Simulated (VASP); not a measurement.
VASP runs on BaTe (rock salt) share one base input (PBE GGA, plane waves, VASP's PBE PAW potentials (set 64)) and change the settings named in each case.

INCAR:
```
# general
SYSTEM =BaTe
PREC   =Accurate
ENCUT  =400   # plane-wave cut-off (eV)
LREAL  =F   # projection in real space or not
LASPH  =T

# electronic loop
EDIFF  =1E-6   # SCF stop (eV)
NELM   =100   # most electronic steps
ALGO   =Normal
LMAXMIX=4   # l cut-off of mixed one-centre charges

# smearing
ISMEAR =0
SIGMA  =0.05

# functional
GGA    =PE   # PBE

# ions
ISIF   =2   # forces and stress, cell fixed

# output
LWAVE  =F
LCHARG =F
```

**POSCAR**
```
BaTe
7.0
  0.0000000000   0.5000000000   0.5000000000
  0.5000000000   0.0000000000   0.5000000000
  0.5000000000   0.5000000000   0.0000000000
Ba Te
1 1
Cartesian
  0.0000000000   0.0000000000   0.0000000000
  0.5000000000   0.5000000000   0.5000000000
```

**KPOINTS**
```
Automatic mesh
0
Gamma
6 6 6
0 0 0
```

POTCAR, in this order: Ba_sv Te (PBE.64 set). Program: vasp_std.

| change | E(σ→0) (eV/atom) | pressure (GPa) | gap on the mesh (eV) | electronic steps |
|---|---|---|---|---|
| base run | -4.3084 | 1.17 | 1.52 | 12 |
| EDIFF = 1E-2 | [?] | [?] | [?] | [?] |
| EDIFF = 1E-3 | -4.3083 | 1.14 | 1.50 | 9 |
| EDIFF = 1E-4 | -4.3084 | 1.17 | 1.52 | 11 |
| EDIFF = 1E-5 | -4.3084 | 1.17 | 1.52 | 12 |
| EDIFF = 1E-8 | -4.3084 | 1.16 | 1.52 | 17 |

Problem. What belongs in the gaps?

Solution. 
- EDIFF = 1E-2, E(σ→0) (eV/atom): -4.3079
- EDIFF = 1E-2, pressure (GPa): 1.41
- EDIFF = 1E-2, gap on the mesh (eV): 1.52
- EDIFF = 1E-2, electronic steps: 8

Unless said otherwise, spin-orbit coupling is left out, though it shifts the bands of the heavy elements here.

The compound is BaTe in the rock salt structure. The cell was not relaxed at this level.
